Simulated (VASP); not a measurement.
A run of VASP 6.6.1 is set up as follows.

Contents of INCAR:

```
ALGO = Normal
EDIFF = 1E-6
ENCUT = 520
GGA = PE
ISIF = 2
ISMEAR = 0
LASPH = T
LCHARG = F
LREAL = F
LWAVE = F
NBANDS = 24
NELM = 100
PREC = Accurate
SIGMA = 0.1
```

Contents of KPOINTS:

```
k-points
0
Gamma
  6 6 6
```

Contents of POSCAR:

```
Cs3Li2
1.0
    7.5664897480      0.0000000000      0.0000000000
    0.0000000000      7.5664897480      0.0000000000
    0.0000000000      0.0000000000      7.5664897480
Cs Li
3 2
Direct
    0.0000000000      0.5000000000      0.5000000000
    0.5000000000      0.0000000000      0.5000000000
    0.5000000000      0.5000000000      0.0000000000
    0.5000000000      0.5000000000      0.5000000000
    0.0000000000      0.0000000000      0.0000000000
```

Potentials or basis: VASP PAW PBE potentials, release 64 (Cs_sv, Li_sv).

Launch:

```console
$ cat potpaw_PBE.64/Cs_sv/POTCAR potpaw_PBE.64/Li_sv/POTCAR > POTCAR
$ mpirun -np 1 vasp_std > vasp.out
```

Predict the band gap on the k mesh.

none (metal or under the smearing width).

 The run has no spin-orbit coupling, so splittings on Cs are missing.

Timing: the PBE single point behind this (5 atoms in its input) took 83 s on one MPI rank of Intel Xeon 6975P-C (Granite Rapids). The host was shared with other jobs, which can slow a run.
